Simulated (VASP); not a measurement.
All values below come from PBE GGA, VASP's PBE PAW potentials (set 64) (plane waves; VASP).

The input files of a VASP run:

**POSCAR**
```
GdScO3
5.8143480
  1.0000000000   0.0000000000   0.0000000000
  0.0000000000   1.3831621362   0.0000000000
  0.0000000000   0.0000000000   0.9537067613
Gd Sc O
4 4 12
Direct
  0.0603400000   0.7500000000   0.9811400000
  0.9396600000   0.2500000000   0.0188600000
  0.4396600000   0.2500000000   0.4811400000
  0.5603400000   0.7500000000   0.5188600000
  0.5000000000   0.5000000000   0.0000000000
  0.0000000000   0.5000000000   0.5000000000
  0.0000000000   0.0000000000   0.5000000000
  0.5000000000   0.0000000000   0.0000000000
  0.3038500000   0.5650200000   0.6935700000
  0.6961500000   0.4349800000   0.3064300000
  0.1961500000   0.4349800000   0.1935700000
  0.8038500000   0.5650200000   0.8064300000
  0.8038500000   0.9349800000   0.8064300000
  0.1961500000   0.0650200000   0.1935700000
  0.6961500000   0.0650200000   0.3064300000
  0.3038500000   0.9349800000   0.6935700000
  0.5516600000   0.2500000000   0.8762900000
  0.4483400000   0.7500000000   0.1237100000
  0.9483400000   0.7500000000   0.3762900000
  0.0516600000   0.2500000000   0.6237100000
```

INCAR:
```
LORBIT = 11   # lm-projected
PREC = Accurate
NELM = 100   # most electronic steps
ISIF = 2   # forces and stress, cell fixed
LASPH = .TRUE.   # aspherical one-centre terms
LMAXMIX = 6   # l cut-off of mixed one-centre charges
GGA = PE   # PBE
ENCUT = 200   # plane-wave cut-off (eV)
EDIFF = 1E-6
LWAVE = .FALSE.
ISPIN = 2   # spin-polarised
ISMEAR = 0
SYSTEM = GdScO3
ALGO = Normal
LCHARG = .FALSE.
LREAL = Auto
SIGMA = 0.02   # width (eV)
```

File KPOINTS:
```
Automatic mesh
0
gamma
2 2 2
0.5 0.5 0.5
```

POTCAR, in this order: Gd Sc_sv O (PBE.64 set). Program: vasp_std. The INCAR's line for the spin-polarised start is left out here.

The cut-off of 200 eV is far too low for oxygen's PAW potential: the total energy isn't converged, and the pressure is mostly a Pulay error, not a property of the crystal. Such an error pulls relaxed volumes low. The run has a spin-polarised start with all Gd moments parallel (ferromagnetic order). Other spin orders were not tried in this run.

Question: Predict the energy per atom (σ→0), cell moment, pressure.

Answer: 
```
Property                         Value
---------------------  ---------------
energy per atom (σ→0)  -10.243 eV/atom
cell moment                   28.00 μB
pressure                   -166.89 GPa
```

**OSZICAR**
```
...
DAV:  11    -0.204856112494E+03   -0.14077E-02   -0.95572E-02   800   0.823E-01    0.124E+00
DAV:  12    -0.204856516939E+03   -0.40445E-03   -0.54814E-03   680   0.594E-01    0.760E-01
DAV:  13    -0.204856293360E+03    0.22358E-03   -0.50510E-03   672   0.206E-01    0.155E-01
DAV:  14    -0.204856221055E+03    0.72305E-04   -0.59565E-04   800   0.126E-01    0.705E-02
DAV:  15    -0.204856225792E+03   -0.47370E-05   -0.14309E-04   784   0.452E-02    0.244E-02
DAV:  16    -0.204856231178E+03   -0.53853E-05   -0.31034E-05   600   0.148E-02    0.188E-02
DAV:  17    -0.204856232092E+03   -0.91456E-06   -0.25389E-06   424   0.583E-03
   1 F= -.20485623E+03 E0= -.20485623E+03  d E =-.116835E-44  mag=    28.0000
```

The structure comes from a computed database's GdScO3 entry; how it stands against other phases isn't given here. The cell was not relaxed at this level. The k-mesh is coarse (spacing up to 0.57 per Å, 2π included), so the numbers may not be converged in it either, but the low cut-off is the main fault in the energy and pressure. The run is one of a series of settings (ENCUT = 200, KPOINTS 2×2×2 Γ-centred mesh shifted by (0.5, 0.5, 0.5) against the base run), some of them coarse on purpose.
